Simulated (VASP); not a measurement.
All values below come from PW91 GGA, VASP's PBE PAW potentials (set 64) (plane waves; VASP).

Input for VASP

**POSCAR**
```
Yb
1
    0.0000000000     2.7005077773     2.7005077773
    2.7005077773     0.0000000000     2.7005077773
    2.7005077773     2.7005077773     0.0000000000
Yb
1
Direct
  0.0000000000   0.0000000000   0.0000000000
```

INCAR:
```
SYSTEM = Yb
PREC = Accurate
ENCUT = 520
EDIFF = 1E-7
NELM = 100
ALGO = Normal
LREAL = .FALSE.
LASPH = .TRUE.
ISMEAR = -5
GGA = 91
LMAXMIX = 6
LWAVE = .FALSE.
LCHARG = .TRUE.
LORBIT = 11
NEDOS = 601
ISIF = 2
```

### KPOINTS
```
Automatic mesh
0
Gamma
9 9 9
0 0 0
```

POTCAR, in this order: Yb_2 (PBE.64 set). Program: vasp_std.

The run wrote:

OSZICAR:
```
       N       E                     dE             d eps       ncg     rms          rms(c)
DAV:   1     0.275914427168E+01    0.27591E+01   -0.43319E+03   600   0.865E+02
DAV:   2    -0.144658729184E+01   -0.42057E+01   -0.41776E+01   696   0.493E+01
DAV:   3    -0.146993582727E+01   -0.23349E-01   -0.23349E-01   776   0.420E+00
DAV:   4    -0.147001622407E+01   -0.80397E-04   -0.80397E-04   784   0.185E-01
DAV:   5    -0.147001624586E+01   -0.21788E-07   -0.21788E-07   720   0.367E-03    0.760E+00
DAV:   6    -0.147810395055E+01   -0.80877E-02   -0.14344E-03   664   0.340E-01    0.457E+00
DAV:   7    -0.148381507808E+01   -0.57111E-02   -0.33224E-03   648   0.518E-01    0.514E-02
DAV:   8    -0.148386342492E+01   -0.48347E-04   -0.14870E-04   616   0.107E-01    0.184E-02
DAV:   9    -0.148387386773E+01   -0.10443E-04   -0.16315E-05   696   0.357E-02    0.541E-03
DAV:  10    -0.148387265469E+01    0.12130E-05   -0.64963E-06   632   0.212E-02    0.546E-03
DAV:  11    -0.148387271009E+01   -0.55404E-07   -0.28237E-07   648   0.468E-03
   1 F= -.14838727E+01 E0= -.14838727E+01  d E =0.000000E+00
```

File OUTCAR:
```
------------------------ aborting loop because EDIFF is reached ----------------------------------------
  FORCE on cell =-STRESS in cart. coord.  units (eV):
  Direction    XX          YY          ZZ          XY          YZ          ZX
  --------------------------------------------------------------------------------------
  Total        0.0313344      0.0313344      0.0313344     -0.0000000     -0.0000000     -0.0000000
  in kB        1.2745744      1.2745744      1.2745744     -0.0000000     -0.0000000     -0.0000000
  external PRESSURE =       1.2745744 kB  Pullay stress =       0.0000000 kB
  volume of cell :       39.39
      direct lattice vectors                 reciprocal lattice vectors
     0.000000000  2.700507777  2.700507777    -0.185150365  0.185150365  0.185150365
     2.700507777  0.000000000  2.700507777     0.185150365 -0.185150365  0.185150365
     2.700507777  2.700507777  0.000000000     0.185150365  0.185150365 -0.185150365
 POSITION                                       TOTAL-FORCE (eV/Angst)
 -----------------------------------------------------------------------------------
      0.00000      0.00000      0.00000         0.000000      0.000000      0.000000
 -----------------------------------------------------------------------------------
    total drift:                               -0.000000     -0.000000     -0.000000
  FREE ENERGIE OF THE ION-ELECTRON SYSTEM (eV)
  ---------------------------------------------------
  free  energy   TOTEN  =        -1.4838727101 eV

  energy  without entropy=       -1.4838727101  energy(sigma->0) =       -1.48387271

 total charge

# of ion       s       p       d       tot
------------------------------------------
    1        0.487   6.258   0.302   7.047
```
(Selected blocks of OUTCAR.)

OUTCAR:
```
 val. band max:        1.3369880253   @ k =  -0.3333   0.4444   0.2222

 cond. band min:       1.5500537795   @ k =  -0.4444   0.2222   0.0000


 Fermi energy:         1.3707301090

 k-point     1 :       0.0000    0.0000    0.0000
  band No.  band energies     occupation
      1     -21.5303      2.00000
      2     -21.5303      2.00000
      3     -21.5303      2.00000
      4      -3.4645      2.00000
      5       4.4759      0.00000
      6       4.4759      0.00000
      7       4.4759      0.00000
      8       6.4963      0.00000

 k-point     2 :       0.1111    0.0000    0.0000
  band No.  band energies     occupation
      1     -21.5643      2.00000
      2     -21.5348      2.00000
      3     -21.5348      2.00000
      4      -3.1996      2.00000
      5       4.0777      0.00000
      6       4.5949      0.00000
      7       4.5949      0.00000
      8       6.3289      0.00000

 k-point     3 :       0.2222    0.0000    0.0000
  band No.  band energies     occupation
      1     -21.6490      2.00000
      2     -21.5463      2.00000
      3     -21.5463      2.00000
      4      -2.4544      2.00000
      5       3.2707      0.00000
      6       4.7043      0.00000
      7       4.7043      0.00000
      8       6.2993      0.00000

 k-point     4 :       0.3333    0.0000    0.0000
  band No.  band energies     occupation
      1     -21.7430      2.00000
      2     -21.5593      2.00000
      3     -21.5593      2.00000
      4      -1.3931      2.00000
      5       2.4641      0.00000
      6       4.4884      0.00000
      7       4.4884      0.00000
      8       6.9667      0.00000

 k-point     5 :       0.4444    0.0000    0.0000
  band No.  band energies     occupation
      1     -21.8032      2.00000
      2     -21.5677      2.00000
      3     -21.5677      2.00000
      4      -0.4027      2.00000
      5       1.8111      0.00000
      6       4.2781      0.00000
      7       4.2781      0.00000
...
```

The 4f electrons are frozen in the core of the lanthanide potential, so the 4f levels are missing from the bands. Divalent Yb has a full 4f shell, which carries no moment. The gap between the band edges above is an artefact of the 9×9×9 mesh, whose points miss where the bands meet: fcc Yb is a semimetal.

The compound is Yb in the fcc structure. It was relaxed first.
